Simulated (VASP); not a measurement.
These are PBE GGA, VASP's PBE PAW potentials (set 64) (plane waves; VASP) values and carry that method's errors.

Input for VASP

POSCAR:
```
SrTe
1
    0.0000000000     3.3966000000     3.3966000000
    3.3966000000     0.0000000000     3.3966000000
    3.3966000000     3.3966000000     0.0000000000
Sr Te
1 1
Direct
  0.0000000000   0.0000000000   0.0000000000
  0.5000000000   0.5000000000   0.5000000000
```

**KPOINTS**
```
Automatic mesh
0
Gamma
6 6 6
0 0 0
```

### INCAR
```
LMAXMIX=4
EDIFF=1E-6
ENCUT=400
SYSTEM=SrTe
LWAVE=.False.
ISMEAR=0   ! Gaussian
ISIF=2   ! forces and stress, cell fixed
IMIX=1
LCHARG=.False.
SIGMA=0.05
ALGO=Normal   ! blocked Davidson
NELM=100   ! most electronic steps
PREC=Accurate
AMIX=0.2
GGA=PE   ! PBE
BMIX=0.0001
LREAL=.False.   ! projection in real space or not
LASPH=.True.   ! aspherical one-centre terms
```

POTCAR, in this order: Sr_sv Te (PBE.64 set). Program: vasp_std.

Output

File OSZICAR:
```
       N       E                     dE             d eps       ncg     rms          rms(c)
DAV:   1     0.651409408835E+02    0.65141E+02   -0.59947E+03   384   0.937E+02
DAV:   2    -0.440466188175E+01   -0.69546E+02   -0.64877E+02   480   0.183E+02
DAV:   3    -0.820069459771E+01   -0.37960E+01   -0.37796E+01   496   0.413E+01
DAV:   4    -0.836376518705E+01   -0.16307E+00   -0.16296E+00   608   0.882E+00
DAV:   5    -0.836658402084E+01   -0.28188E-02   -0.28186E-02   496   0.119E+00    0.136E+01
DAV:   6    -0.827317672033E+01    0.93407E-01   -0.10997E-01   476   0.163E+00    0.110E+01
DAV:   7    -0.824897506055E+01    0.24202E-01   -0.53638E-02   584   0.118E+00    0.920E+00
DAV:   8    -0.824558367115E+01    0.33914E-02   -0.12848E-02   520   0.704E-01    0.742E+00
DAV:   9    -0.824746697353E+01   -0.18833E-02   -0.55368E-03   576   0.508E-01    0.592E+00
DAV:  10    -0.825023684114E+01   -0.27699E-02   -0.19764E-03   508   0.371E-01    0.469E+00
DAV:  11    -0.825270360239E+01   -0.24668E-02   -0.10703E-03   592   0.289E-01    0.370E+00
DAV:  12    -0.825463078985E+01   -0.19272E-02   -0.51956E-04   480   0.224E-01    0.292E+00
DAV:  13    -0.825605762098E+01   -0.14268E-02   -0.32220E-04   480   0.178E-01    0.229E+00
DAV:  14    -0.825708737867E+01   -0.10298E-02   -0.19606E-04   464   0.141E-01    0.180E+00
DAV:  15    -0.825781827922E+01   -0.73090E-03   -0.12463E-04   476   0.114E-01    0.142E+00
DAV:  16    -0.825833172944E+01   -0.51345E-03   -0.81792E-05   468   0.924E-02    0.112E+00
DAV:  17    -0.825868987222E+01   -0.35814E-03   -0.54281E-05   468   0.750E-02    0.877E-01
DAV:  18    -0.825893834305E+01   -0.24847E-03   -0.36184E-05   464   0.609E-02    0.689E-01
DAV:  19    -0.825910998240E+01   -0.17164E-03   -0.24207E-05   476   0.495E-02    0.542E-01
DAV:  20    -0.825922812288E+01   -0.11814E-03   -0.16233E-05   464   0.402E-02    0.426E-01
DAV:  21    -0.825930918834E+01   -0.81065E-04   -0.10908E-05   468   0.327E-02    0.335E-01
DAV:  22    -0.825936466096E+01   -0.55473E-04   -0.73408E-06   464   0.266E-02    0.264E-01
DAV:  23    -0.825940252393E+01   -0.37863E-04   -0.49471E-06   476   0.217E-02    0.208E-01
DAV:  24    -0.825942830429E+01   -0.25780E-04   -0.33370E-06   452   0.177E-02    0.163E-01
DAV:  25    -0.825944581474E+01   -0.17510E-04   -0.22551E-06   460   0.144E-02    0.129E-01
DAV:  26    -0.825945767550E+01   -0.11861E-04   -0.15039E-06   396   0.117E-02    0.101E-01
DAV:  27    -0.825946568551E+01   -0.80100E-05   -0.10266E-06   308   0.989E-03    0.800E-02
DAV:  28    -0.825947108335E+01   -0.53978E-05   -0.74906E-07   300   0.865E-03    0.630E-02
DAV:  29    -0.825947470876E+01   -0.36254E-05   -0.49008E-07   240   0.689E-03    0.497E-02
DAV:  30    -0.825947713127E+01   -0.24225E-05   -0.33642E-07   276   0.571E-03    0.392E-02
DAV:  31    -0.825947874047E+01   -0.16092E-05   -0.22756E-07   240   0.465E-03    0.310E-02
DAV:  32    -0.825947980176E+01   -0.10613E-05   -0.15711E-07   228   0.386E-03    0.245E-02
DAV:  33    -0.825948049517E+01   -0.69341E-06   -0.10617E-07   224   0.314E-03
   1 F= -.82594805E+01 E0= -.82594805E+01  d E =-.147374E-17
```

File OUTCAR:
```
------------------------ aborting loop because EDIFF is reached ----------------------------------------
  FORCE on cell =-STRESS in cart. coord.  units (eV):
  Direction    XX          YY          ZZ          XY          YZ          ZX
  --------------------------------------------------------------------------------------
  Total       -0.4587848     -0.4587848     -0.4587848      0.0000000      0.0000000      0.0000000
  in kB       -9.3789969     -9.3789969     -9.3789969      0.0000000      0.0000000      0.0000000
  external PRESSURE =      -9.3789969 kB  Pullay stress =       0.0000000 kB
  volume of cell :       78.37
      direct lattice vectors                 reciprocal lattice vectors
     0.000000000  3.396600000  3.396600000    -0.147206030  0.147206030  0.147206030
     3.396600000  0.000000000  3.396600000     0.147206030 -0.147206030  0.147206030
     3.396600000  3.396600000  0.000000000     0.147206030  0.147206030 -0.147206030
 POSITION                                       TOTAL-FORCE (eV/Angst)
 -----------------------------------------------------------------------------------
      0.00000      0.00000      0.00000         0.000000     -0.000000      0.000000
      3.39660      3.39660      3.39660        -0.000000      0.000000     -0.000000
 -----------------------------------------------------------------------------------
    total drift:                                0.000000     -0.000000     -0.000000
  FREE ENERGIE OF THE ION-ELECTRON SYSTEM (eV)
  ---------------------------------------------------
  free  energy   TOTEN  =        -8.2594804952 eV

  energy  without entropy=       -8.2594804952  energy(sigma->0) =       -8.25948050
```
(Selected blocks of OUTCAR.)

The compound is SrTe in the rock salt structure. The cell was not relaxed at this level. The run is one of a series of settings (AMIX = 0.2, BMIX = 0.0001, IMIX = 1 against the base run), some of them coarse on purpose.
